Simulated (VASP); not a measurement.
Level of theory: PBE GGA, VASP's PBE PAW potentials (set 64) (plane waves; VASP 6.6.1).

VASP input:

KPOINTS:
```
Automatic mesh
0
Gamma
6 6 1
0 0 0
```

File POSCAR:
```
Os16Si
1
    5.5108435923     0.0000000000     0.0000000000
    2.7554223008     4.7725307101     0.0000000000
    0.0000000000     0.0000000000    20.5823898804
Os Si
16 1
Direct
 -0.1666670000   0.3333330000   0.3417970000
  0.3333330000   0.3333330000   0.3417970000
 -0.1666670000   0.8333330000   0.3417970000
  0.3333330000   0.8333330000   0.3417970000
  0.0000000000   0.0000000000   0.4472660000
  0.5000000000   0.0000000000   0.4472660000
  0.0000000000   0.5000000000   0.4472660000
  0.5000000000   0.5000000000   0.4472660000
 -0.1666670000   0.3333330000   0.5527340000
  0.3333330000   0.3333330000   0.5527340000
 -0.1666670000   0.8333330000   0.5527340000
  0.3333330000   0.8333330000   0.5527340000
  0.0000000000   0.0000000000   0.6582030000
  0.5000000000   0.0000000000   0.6582030000
  0.0000000000   0.5000000000   0.6582030000
  0.5000000000   0.5000000000   0.6582030000
  0.0000000000   0.0000000000   0.7827150000
```

**INCAR**
```
ALGO = Normal
DIPOL = 0.5 0.5 0.5
EDIFF = 1E-5
EDIFFG = -0.03
ENCUT = 400
GGA = PE
IBRION = 2
IDIPOL = 3
ISIF = 2
ISMEAR = 1
LASPH = .TRUE.
LCHARG = .FALSE.
LDIPOL = .TRUE.
LMAXMIX = 6
LREAL = .FALSE.
LWAVE = .TRUE.
NELM = 100
NELMIN = 4
NSW = 50
PREC = Normal
SIGMA = 0.1
SYSTEM = Os16Si
```

POTCAR, in this order: Os Si (PBE.64 set). Program: vasp_std.

The run wrote:

**OUTCAR**
```
 ion  position               nearest neighbor table
   1  0.833  0.333  0.342-   8 2.69   5 2.69   7 2.69   4 2.76   4 2.76   2 2.76   2 2.76   3 2.76
                             3 2.76
   2  0.333  0.333  0.342-   7 2.69   6 2.69   8 2.69   3 2.76   3 2.76   1 2.76   1 2.76   4 2.76
                             4 2.76
   3  0.833  0.833  0.342-   6 2.69   7 2.69   5 2.69   2 2.76   2 2.76   4 2.76   4 2.76   1 2.76
                             1 2.76
   4  0.333  0.833  0.342-   5 2.69   8 2.69   6 2.69   1 2.76   1 2.76   3 2.76   3 2.76   2 2.76
                             2 2.76
   5  0.000  0.000  0.447-  12 2.69   9 2.69  11 2.69   4 2.69   1 2.69   3 2.69   8 2.76   8 2.76
                             6 2.76   6 2.76   7 2.76   7 2.76
   6  0.500  0.000  0.447-  11 2.69  10 2.69  12 2.69   3 2.69   2 2.69   4 2.69   7 2.76   7 2.76
                             5 2.76   5 2.76   8 2.76   8 2.76
   7  0.000  0.500  0.447-  10 2.69  11 2.69   9 2.69   2 2.69   3 2.69   1 2.69   6 2.76   6 2.76
                             8 2.76   8 2.76   5 2.76   5 2.76
   8  0.500  0.500  0.447-   9 2.69  12 2.69  10 2.69   1 2.69   4 2.69   2 2.69   5 2.76   5 2.76
                             7 2.76   7 2.76   6 2.76   6 2.76
   9  0.833  0.333  0.553-   8 2.69   5 2.69   7 2.69  16 2.69  13 2.69  15 2.69  12 2.76  12 2.76
                            10 2.76  10 2.76  11 2.76  11 2.76
  10  0.333  0.333  0.553-   7 2.69   6 2.69   8 2.69  15 2.69  14 2.69  16 2.69  11 2.76  11 2.76
                             9 2.76   9 2.76  12 2.76  12 2.76
  11  0.833  0.833  0.553-   6 2.69   7 2.69   5 2.69  14 2.69  15 2.69  13 2.69  10 2.76  10 2.76
                            12 2.76  12 2.76   9 2.76   9 2.76
  12  0.333  0.833  0.553-   5 2.69   8 2.69   6 2.69  13 2.69  16 2.69  14 2.69   9 2.76   9 2.76
                            11 2.76  11 2.76  10 2.76  10 2.76
...
```

### OSZICAR
```
...
       N       E                     dE             d eps       ncg     rms          rms(c)
DAV:   1    -0.175193440337E+03   -0.16028E-02   -0.13135E+00  1106   0.344E+00    0.191E-01
DAV:   2    -0.175194225827E+03   -0.78549E-03   -0.12411E-02  1644   0.509E-01    0.201E-01
DAV:   3    -0.175195590602E+03   -0.13648E-02   -0.11240E-02  1964   0.503E-01    0.277E-01
DAV:   4    -0.175193856434E+03    0.17342E-02   -0.84014E-03  2004   0.412E-01    0.143E-01
DAV:   5    -0.175193770240E+03    0.86193E-04   -0.94892E-04  1956   0.137E-01    0.118E-01
DAV:   6    -0.175193751399E+03    0.18841E-04   -0.10159E-03  1884   0.136E-01    0.672E-02
DAV:   7    -0.175193677794E+03    0.73605E-04   -0.80180E-04  2044   0.121E-01    0.319E-02
DAV:   8    -0.175193669495E+03    0.82982E-05   -0.11504E-04  1612   0.473E-02    0.169E-02
DAV:   9    -0.175193663934E+03    0.55610E-05   -0.20502E-05   756   0.258E-02
   7 F= -.17519366E+03 E0= -.17519367E+03  d E =-.621614E-01
       N       E                     dE             d eps       ncg     rms          rms(c)
DAV:   1    -0.175205409934E+03   -0.11740E-01   -0.14423E+01  1106   0.116E+01    0.637E-01
DAV:   2    -0.175226657696E+03   -0.21248E-01   -0.21474E-01  1756   0.204E+00    0.832E-01
DAV:   3    -0.175219328401E+03    0.73293E-02   -0.11324E-01  1860   0.162E+00    0.725E-01
DAV:   4    -0.175214486092E+03    0.48423E-02   -0.19956E-02  1941   0.668E-01    0.491E-01
DAV:   5    -0.175216537381E+03   -0.20513E-02   -0.20232E-02  2036   0.638E-01    0.476E-01
DAV:   6    -0.175213732916E+03    0.28045E-02   -0.22168E-02  2044   0.666E-01    0.166E-01
DAV:   7    -0.175213359409E+03    0.37351E-03   -0.50547E-03  2052   0.325E-01    0.114E-01
DAV:   8    -0.175213133785E+03    0.22562E-03   -0.99056E-04  2004   0.147E-01    0.513E-02
DAV:   9    -0.175213110870E+03    0.22915E-04   -0.25189E-04  1908   0.621E-02    0.352E-02
DAV:  10    -0.175213103198E+03    0.76722E-05   -0.85556E-05  1484   0.379E-02
   8 F= -.17521310E+03 E0= -.17521484E+03  d E =-.194393E-01
       N       E                     dE             d eps       ncg     rms          rms(c)
DAV:   1    -0.175213909991E+03   -0.79912E-03   -0.46982E-01  1106   0.209E+00    0.116E-01
DAV:   2    -0.175215313196E+03   -0.14032E-02   -0.99912E-03  1796   0.453E-01    0.210E-01
DAV:   3    -0.175214261775E+03    0.10514E-02   -0.62555E-03  1765   0.400E-01    0.123E-01
DAV:   4    -0.175214181029E+03    0.80746E-04   -0.55725E-04  1916   0.111E-01    0.930E-02
DAV:   5    -0.175214211013E+03   -0.29984E-04   -0.49256E-04  2028   0.106E-01    0.868E-02
DAV:   6    -0.175214156280E+03    0.54733E-04   -0.64566E-04  2012   0.113E-01    0.380E-02
DAV:   7    -0.175214135008E+03    0.21272E-04   -0.24884E-04  1940   0.730E-02    0.256E-02
DAV:   8    -0.175214122464E+03    0.12544E-04   -0.30295E-05   924   0.306E-02    0.152E-02
DAV:   9    -0.175214122305E+03    0.15901E-06   -0.11466E-05   716   0.145E-02
   9 F= -.17521412E+03 E0= -.17521556E+03  d E =-.204584E-01
       N       E                     dE             d eps       ncg     rms          rms(c)
DAV:   1    -0.175217730924E+03   -0.36085E-02   -0.68900E-01  1106   0.246E+00    0.213E-01
DAV:   2    -0.175233706360E+03   -0.15975E-01   -0.87142E-02  1900   0.129E+00    0.691E-01
DAV:   3    -0.175218595381E+03    0.15111E-01   -0.71119E-02  1892   0.124E+00    0.215E-01
DAV:   4    -0.175218139477E+03    0.45590E-03   -0.45286E-03  1892   0.305E-01    0.140E-01
DAV:   5    -0.175218115599E+03    0.23878E-04   -0.10103E-03  1860   0.165E-01    0.129E-01
DAV:   6    -0.175218107018E+03    0.85808E-05   -0.55573E-04  2013   0.109E-01    0.957E-02
DAV:   7    -0.175218148687E+03   -0.41669E-04   -0.83557E-04  2004   0.122E-01    0.583E-02
DAV:   8    -0.175218057089E+03    0.91598E-04   -0.46737E-04  2028   0.931E-02    0.249E-02
DAV:   9    -0.175218049292E+03    0.77962E-05   -0.49261E-05  1180   0.346E-02
  10 F= -.17521805E+03 E0= -.17521940E+03  d E =-.392699E-02
       N       E                     dE             d eps       ncg     rms          rms(c)
DAV:   1    -0.175218283101E+03   -0.22601E-03   -0.25485E-02  1120   0.475E-01    0.428E-02
DAV:   2    -0.175219322110E+03   -0.10390E-02   -0.50949E-03  1908   0.316E-01    0.178E-01
DAV:   3    -0.175218298179E+03    0.10239E-02   -0.42484E-03  1916   0.299E-01    0.411E-02
DAV:   4    -0.175218288444E+03    0.97348E-05   -0.20298E-04  1724   0.622E-02    0.291E-02
DAV:   5    -0.175218286031E+03    0.24130E-05   -0.25267E-05   940   0.325E-02
  11 F= -.17521829E+03 E0= -.17521966E+03  d E =-.416373E-02
       N       E                     dE             d eps       ncg     rms          rms(c)
DAV:   1    -0.175219003959E+03   -0.71551E-03   -0.46918E-01  1113   0.209E+00    0.104E-01
DAV:   2    -0.175219366637E+03   -0.36268E-03   -0.53871E-03  1676   0.297E-01    0.866E-02
DAV:   3    -0.175219331102E+03    0.35535E-04   -0.46903E-04  1797   0.826E-02    0.660E-02
DAV:   4    -0.175219637022E+03   -0.30592E-03   -0.17620E-03  2052   0.182E-01    0.116E-01
DAV:   5    -0.175219378094E+03    0.25893E-03   -0.23729E-03  1909   0.221E-01    0.644E-02
DAV:   6    -0.175219290134E+03    0.87960E-04   -0.64619E-04  1964   0.111E-01    0.238E-02
DAV:   7    -0.175219279049E+03    0.11085E-04   -0.13601E-04  1756   0.517E-02    0.143E-02
DAV:   8    -0.175219276279E+03    0.27696E-05   -0.11392E-05   708   0.201E-02
  12 F= -.17521928E+03 E0= -.17522054E+03  d E =-.990248E-03
       N       E                     dE             d eps       ncg     rms          rms(c)
DAV:   1    -0.175219277666E+03    0.13823E-05   -0.57769E-04  1176   0.737E-02    0.668E-03
DAV:   2    -0.175219279229E+03   -0.15630E-05   -0.10512E-05   740   0.151E-02    0.774E-03
DAV:   3    -0.175219279007E+03    0.22295E-06   -0.13545E-05   724   0.234E-02    0.708E-03
DAV:   4    -0.175219278182E+03    0.82444E-06   -0.31928E-06   679   0.122E-02
  13 F= -.17521928E+03 E0= -.17522054E+03  d E =-.992151E-03
       N       E                     dE             d eps       ncg     rms          rms(c)
DAV:   1    -0.175219509882E+03   -0.23088E-03   -0.17964E-01  1106   0.130E+00    0.631E-02
DAV:   2    -0.175219636359E+03   -0.12648E-03   -0.19731E-03  1668   0.192E-01    0.597E-02
DAV:   3    -0.175219635421E+03    0.93863E-06   -0.25694E-04  1805   0.721E-02    0.475E-02
DAV:   4    -0.175219696335E+03   -0.60914E-04   -0.64430E-04  1604   0.114E-01    0.668E-02
DAV:   5    -0.175219612419E+03    0.83916E-04   -0.34990E-04  1572   0.892E-02    0.355E-02
DAV:   6    -0.175219604227E+03    0.81920E-05   -0.12462E-04  1612   0.502E-02    0.181E-02
DAV:   7    -0.175219597559E+03    0.66678E-05   -0.45392E-05  1164   0.379E-02
  14 F= -.17521960E+03 E0= -.17522095E+03  d E =-.319377E-03
       N       E                     dE             d eps       ncg     rms          rms(c)
DAV:   1    -0.175219599276E+03    0.49514E-05   -0.29342E-04  1176   0.543E-02    0.651E-03
DAV:   2    -0.175219624613E+03   -0.25338E-04   -0.10336E-04  1004   0.500E-02    0.286E-02
DAV:   3    -0.175219599154E+03    0.25460E-04   -0.10354E-04  1012   0.537E-02    0.548E-03
DAV:   4    -0.175219599019E+03    0.13492E-06   -0.28242E-06   708   0.980E-03
  15 F= -.17521960E+03 E0= -.17522096E+03  d E =-.320837E-03
       N       E                     dE             d eps       ncg     rms          rms(c)
DAV:   1    -0.175219642903E+03   -0.43749E-04   -0.30787E-02  1106   0.536E-01    0.285E-02
DAV:   2    -0.175219751605E+03   -0.10870E-03   -0.84748E-04  1772   0.129E-01    0.518E-02
DAV:   3    -0.175219687800E+03    0.63805E-04   -0.61753E-04  1757   0.121E-01    0.351E-02
DAV:   4    -0.175219668670E+03    0.19130E-04   -0.74205E-05  1092   0.444E-02    0.216E-02
DAV:   5    -0.175219668242E+03    0.42843E-06   -0.11466E-05   708   0.206E-02
  16 F= -.17521967E+03 E0= -.17522103E+03  d E =-.692230E-04
```

### OUTCAR
```
------------------------ aborting loop because EDIFF is reached ----------------------------------------
  FORCE on cell =-STRESS in cart. coord.  units (eV):
  Direction    XX          YY          ZZ          XY          YZ          ZX
  --------------------------------------------------------------------------------------
  Total      -17.1105546    -17.1105557     -0.2676607     -0.0000018     -0.0000000      0.0000000
  in kB      -50.6421402    -50.6421436     -0.7921958     -0.0000054     -0.0000000      0.0000000
  external PRESSURE =     -34.0254932 kB  Pullay stress =       0.0000000 kB
  volume of cell :      541.33
      direct lattice vectors                 reciprocal lattice vectors
     5.510843592  0.000000000  0.000000000     0.181460421 -0.104766239  0.000000000
     2.755422301  4.772530710  0.000000000     0.000000000  0.209532439  0.000000000
     0.000000000  0.000000000 20.582389880     0.000000000  0.000000000  0.048585223
 POSITION                                       TOTAL-FORCE (eV/Angst)
 -----------------------------------------------------------------------------------
      5.51084      1.60101      7.11198         0.000000      0.010304      0.000657
      2.75542      1.59084      7.12540        -0.000000     -0.000000      0.006027
      6.87974      3.97202      7.11198        -0.008924     -0.005152      0.000657
      4.14194      3.97202      7.11198         0.008924     -0.005152      0.000657
      0.00000      0.00000      9.23384         0.000000     -0.000000      0.008894
      2.75542      0.00151      9.22252         0.000000      0.003238      0.001789
      1.37902      2.38551      9.22252         0.002804     -0.001619      0.001789
      4.13183      2.38551      9.22252        -0.002804     -0.001619      0.001789
      5.51084      1.60119     11.38402        -0.000000     -0.009880     -0.004597
      2.75542      1.59084     11.39415         0.000000     -0.000000     -0.005486
      6.87959      3.97193     11.38402         0.008556      0.004940     -0.004597
      4.14209      3.97193     11.38402        -0.008556      0.004940     -0.004597
      0.00000      0.00000     13.52439         0.000000     -0.000000     -0.014526
      5.51084      4.76480     13.51534        -0.000000     -0.002420      0.002861
      6.88186      2.39013     13.51534        -0.002095      0.001210      0.002861
      4.13982      2.39013     13.51534         0.002095      0.001210      0.002861
      0.00000      0.00000     15.78993         0.000000     -0.000000      0.002959
 -----------------------------------------------------------------------------------
    total drift:                                0.001270      0.000733     -0.002774
  FREE ENERGIE OF THE ION-ELECTRON SYSTEM (eV)
  ---------------------------------------------------
  free  energy   TOTEN  =      -175.2196682418 eV

  energy  without entropy=     -175.2237565986  energy(sigma->0) =     -175.22103103

 reached required accuracy - stopping structural energy minimisation
```
(Selected blocks of OUTCAR.)

File CONTCAR:
```
Os16Si
   1.00000000000000
     5.5108435922999996    0.0000000000000000    0.0000000000000000
     2.7554223007999998    4.7725307100999999    0.0000000000000000
     0.0000000000000000    0.0000000000000000   20.5823898804000009
  Os              Si
    16     1
Direct
     0.8322675052742520    0.3354639894515057    0.3455369453605652
     0.3333330000000032    0.3333330000000032    0.3461892125564315
     0.8322675052742520    0.8322675052742520    0.3455369453605652
     0.3354639894515057    0.8322675052742520    0.3455369453605652
     0.0000000000000000    0.0000000000000000    0.4486280046400361
     0.4998420065025891    0.0003159869948215    0.4480781065791513
     0.0003159869948215    0.4998420065025891    0.4480781065791513
     0.4998420065025891    0.4998420065025891    0.4480781065791513
     0.8322486243387032    0.3355017513226032    0.5530951020505508
     0.3333330000000032    0.3333330000000032    0.5535875076618972
     0.8322486243387032    0.8322486243387032    0.5530951020505508
     0.3355017513226032    0.8322486243387032    0.5530951020505508
     0.0000000000000000    0.0000000000000000    0.6570856248650757
     0.5008093974388734    0.9983812051222533    0.6566456487912739
     0.9983812051222533    0.5008093974388734    0.6566456487912739
     0.5008093974388734    0.5008093974388734    0.6566456487912739
     0.0000000000000000    0.0000000000000000    0.7671572419319391
```

The cell is a thin slab with vacuum, built from Os (hcp): (001) face, Si adsorbed on top of an Os atom. Symmetry holds Si on this site, so the relaxation doesn't show that it is the most stable one.
